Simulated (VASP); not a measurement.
# HIO (P1) in VASP: single point with r2SCAN

Aim: the single point of HIO with r2SCAN.

Program: VASP 6.6.1. These are calculated values, not measurements. Logs are shortened: lines on timing, memory, paths and dates and some standing lists are left out, and cuts for length are marked.

## Step 1: The crystal as given

The typed cell holds 6 atoms: a = 3.700 Å, b = 3.682 Å, c = 8.477 Å, α = 91.23°, β = 89.03°, γ = 89.72°.

The cell was built by a generator and needn't be a form met in nature.

## Step 2: Single point, r2SCAN

File INCAR:

```
SYSTEM = HIO
PREC = Accurate
ENCUT = 520
EDIFF = 1E-6
ISMEAR = 1
SIGMA = 0.2782
LREAL = .False.
LASPH = .True.
NELM = 100
ALGO = Normal
ISIF = 2
LWAVE = .False.
LCHARG = .True.
METAGGA = R2SCAN
LMIXTAU = .True.
LELF = .True.
LVHAR = .True.
NBANDS = 23
```

File KPOINTS:

```
Automatic mesh
0
Gamma
  5 5 2
  0.5 0 0
```

File POSCAR:

```
HIO
1.0
    3.7000961800      0.0091641600      0.0312752100
    0.0091641600      3.6819585700     -0.0396582700
    0.0717673300     -0.0910035400      8.4757750700
I H O
2 2 2
Direct
    0.2120970000      0.2063740000      0.6355400000
    0.7571920000      0.7251230000      0.3337300000
    0.2597180000      0.2871320000      0.2372780000
    0.7961090000      0.7352360000      0.7829070000
    0.7923330000      0.2677870000      0.9730870000
    0.2832950000      0.7330270000      0.0076960000
```

Potentials or basis: VASP PAW PBE potentials, release 64 (I, H, O).

Started as:

```bash
$ cat potpaw_PBE.64/I/POTCAR potpaw_PBE.64/H/POTCAR potpaw_PBE.64/O/POTCAR > POTCAR
$ mpirun -np 1 vasp_std > vasp.out
```

OUTCAR:

```text
SYSTEM = HIO
   PREC = Accurate
   ENCUT = 520
   EDIFF = 1E-6
   ISMEAR = 1
   LREAL = .False.
   LASPH = .True.
   NELM = 100
   ISIF = 2
   METAGGA = R2SCAN

 ion  position               nearest neighbor table
   1  0.212  0.206  0.636-   2 3.54
   2  0.757  0.725  0.334-   1 3.54
   3  0.260  0.287  0.237-
   4  0.796  0.735  0.783-
   5  0.792  0.268  0.973-
   6  0.283  0.733  0.008-

  LATTYP: Found a triclinic cell.
 ALAT       =     3.6821835467
 B/A-ratio  =     1.4211359693
 C/A-ratio  =     2.3020491273
 COS(alpha) =     0.0031732264
 COS(beta)  =     0.0214834743
 COS(gamma) =     0.7071090070

  Lattice vectors:

 A1 = (   0.0091641600,   3.6819585700,  -0.0396582700)
 A2 = (   3.7092603400,   3.6911227300,  -0.0083830600)
 A3 = (  -0.0717673300,   0.0910035400,  -8.4757750700)

Analysis of symmetry for initial positions (statically):
=====================================================================
 Subroutine PRICEL returns:
 Original cell was already a primitive cell.

 Routine SETGRP: Setting up the symmetry group for a
 triclinic supercell.

 Subroutine GETGRP returns: Found  1 space group operations
 (whereof  1 operations were pure point group operations)
 out of a pool of  2 trial point group operations.

The static configuration has the point symmetry C_1 .

Analysis of symmetry for dynamics (positions and initial velocities):
=====================================================================
 Subroutine PRICEL returns:
 Original cell was already a primitive cell.

 Routine SETGRP: Setting up the symmetry group for a
 triclinic supercell.

 Subroutine GETGRP returns: Found  1 space group operations
 (whereof  1 operations were pure point group operations)
 out of a pool of  2 trial point group operations.

The dynamic configuration has the point symmetry C_1 .

 Subroutine INISYM returns: Found  1 space group operations
 (whereof  1 operations are pure point group operations),
 and found     1 'primitive' translations

----------------------------------------------------------------------------------------

                                     Primitive cell

  volume of cell :     115.4482

  direct lattice vectors                    reciprocal lattice vectors
[... 90 lines left out ...]
   LNONCOLLINEAR =      F non collinear calculations
   LSORBIT =      F    spin-orbit coupling
   LASPH  =      T    aspherical Exc in radial PAW
   ENCUT  =  520.0 eV  38.22 Ry    6.18 a.u.   6.88  6.85 15.76*2*pi/ulx,y,z
   NELM   =    100;   NELMIN=  2; NELMDL= -5     # of ELM steps
   EDIFF  = 0.1E-05   stopping-criterion for ELM
   LREAL  =      F    real-space projection
   EDIFFG = 0.1E-04   stopping-criterion for IOM
   NSW    =      0    number of steps for IOM
   IBRION =     -1    ionic relax: 0-MD 1-quasi-New 2-CG
   NFREE  =      0    steps in history (QN), initial steepest desc. (CG)
   ISIF   =      2    stress and relaxation
   ISYM   =      2    0-nonsym 1-usesym 2-fastsym
   POTIM  = 0.5000    time-step for ionic-motion
   TEBEG  =    0.0;   TEEND  =   0.0 temperature during run
   PSTRESS=    0.0 pullay stress
   NELECT =      28.0000    total number of electrons
   NUPDOWN=      -1.0000    fix difference up-down
   EMIN   =  10.00;   EMAX   =-10.00  energy-range for DOS
   EFERMI =   0.00;   METHOD = LEGACY
   ISMEAR =     1;   SIGMA  =   0.28  broadening in eV -4-tet -1-fermi 0-gaus
   EFERMI_NEDOS =   21; number of points for ismear=-14 and -15
   IALGO  =     38    algorithm
   IMIX   =      4    mixing-type and parameters
     AMIX     =   0.40;   BMIX     =  1.00
     AMIX_MAG =   1.60;   BMIX_MAG =  1.00
  volume/ion in A,a.u.               =      19.24       129.85
  Fermi-wavevector in a.u.,A,eV,Ry     =   1.020936  1.929289 14.181489  1.042310
  Thomas-Fermi vector in A             =   2.154533
   LORBIT       =      0    0 simple, 1 ext, 2 COOP (PROOUT), +10 PAW based schemes
   METAGGA = R2SCAN    functional components
   LHFCALC =     F    Hartree Fock is set to
   AEXX    =    0.0000 exact exchange contribution
   IVDW    =     0    specifies the selected vdW correction
   LEPSILON=     F    determine dielectric tensor
   LRPA    =     F    only Hartree local field effects (RPA)
 non-spin polarized calculation
 Methfessel and Paxton  Order N= 1 SIGMA  =   0.28
  energy-cutoff  :      520.00
  volume of cell :      115.45
 maximum number of plane-waves:      3124
   NGX = 13   NGY = 13   NGZ = 31

 number of electron      27.9999999 magnetization

 Free energy of the ion-electron system (eV)
  ---------------------------------------------------
  ext. energy  EPLUGINS =         0.00000000
  ---------------------------------------------------
  free energy    TOTEN  =       -56.59337426 eV

  energy without entropy =      -56.59277402  energy(sigma->0) =      -56.59317418

 E-fermi :   1.2490     XC(G=0):  -9.2257

 val. band max:        1.2485414625   @ k =   0.3000  -0.0000  -0.0000
 cond. band min:       1.2804132141   @ k =   0.1000   0.2000  -0.0000
 fundamental gap:      0.0318717516
 Fermi energy:         1.2489846133

 k-point     1 :       0.1000   -0.0000   -0.0000
  band No.  band energies     occupation
      1     -16.0585      2.00000
      2     -14.8211      2.00000
      3     -12.3455      2.00000
      4     -11.2912      2.00000
      5      -2.2293      2.00000
      6      -2.0010      2.00000
[... 613 lines left out ...]
     22      10.4607      0.00000
     23      12.2647      0.00000

 [... further k-points ...]
[... 5 lines left out ...]
  --------------------------------------------------------------------------------------
  -------------------------------------------------------------------------------------
  Total       -7.0170323     -9.1530237     -4.4858877     -0.2902955      0.0087707      0.9333852
  in kB      -97.3816016   -127.0246552    -62.2546554     -4.0286896      0.1217186     12.9534174
  external PRESSURE =     -95.5536374 kB  Pullay stress =       0.0000000 kB

 VOLUME and BASIS-vectors are now :
 -----------------------------------------------------------------------------
  energy-cutoff  :      520.00
  volume of cell :      115.45
      direct lattice vectors                 reciprocal lattice vectors
     3.700096180  0.009164160  0.031275210     0.270284380 -0.000697452 -0.002296080
     0.009164160  3.681958570 -0.039658270    -0.000697451  0.271627795  0.002922346
     0.071767330 -0.091003540  8.475775070    -0.001000600  0.001273524  0.118005456

 POSITION                                       TOTAL-FORCE (eV/Angst)
 -----------------------------------------------------------------------------------
      0.83228      0.70397      5.38514        -0.763283     -0.364385      0.992092
      2.83228      2.64644      2.82354        -0.020417     -0.872930     -1.064078
      0.98064      1.03800      2.00785        -0.013798      0.898454      0.234704
      3.00860      2.64316      6.63148         0.682438      0.068603      0.373019
      3.00400      0.90469      8.26183         0.080019      0.770369     -0.266683
      1.05549      2.70087      0.04502         0.035041     -0.500110     -0.269053
 -----------------------------------------------------------------------------------
    total drift:                                0.000356      0.000016      0.000166

  FREE ENERGIE OF THE ION-ELECTRON SYSTEM (eV)
  ---------------------------------------------------
  free  energy   TOTEN  =       -56.5933742611 eV

  energy  without entropy=      -56.5927740239  energy(sigma->0) =      -56.59317418
```

It took 4.2 min on 1 thread of AMD EPYC 9R14 (Zen 4), shared host; peak memory 0.23 GiB.

What came out:

```yaml
Free_energy: -56.5934 eV
Pressure: -9.6 GPa
Largest_force: 1.376 eV/Å
Band_gap_on_the_k_mesh: none (metal or under the smearing width)
```

Forces on the atoms (eV/Å):
```
I   -0.763 -0.364  0.992
I   -0.020 -0.873 -1.064
H   -0.014  0.898  0.235
H    0.682  0.069  0.373
O    0.080  0.770 -0.267
O    0.035 -0.500 -0.269
```

Stress tensor (GPa, compression positive):
```
 -9.74  -0.40   1.30
 -0.40 -12.70   0.01
  1.30   0.01  -6.23
```

Caveat: the k mesh is coarse (spacing up to 0.37 Å⁻¹), so the values aren't converged; the PAW data sets were made with another functional, which shifts forces and pressure a little.
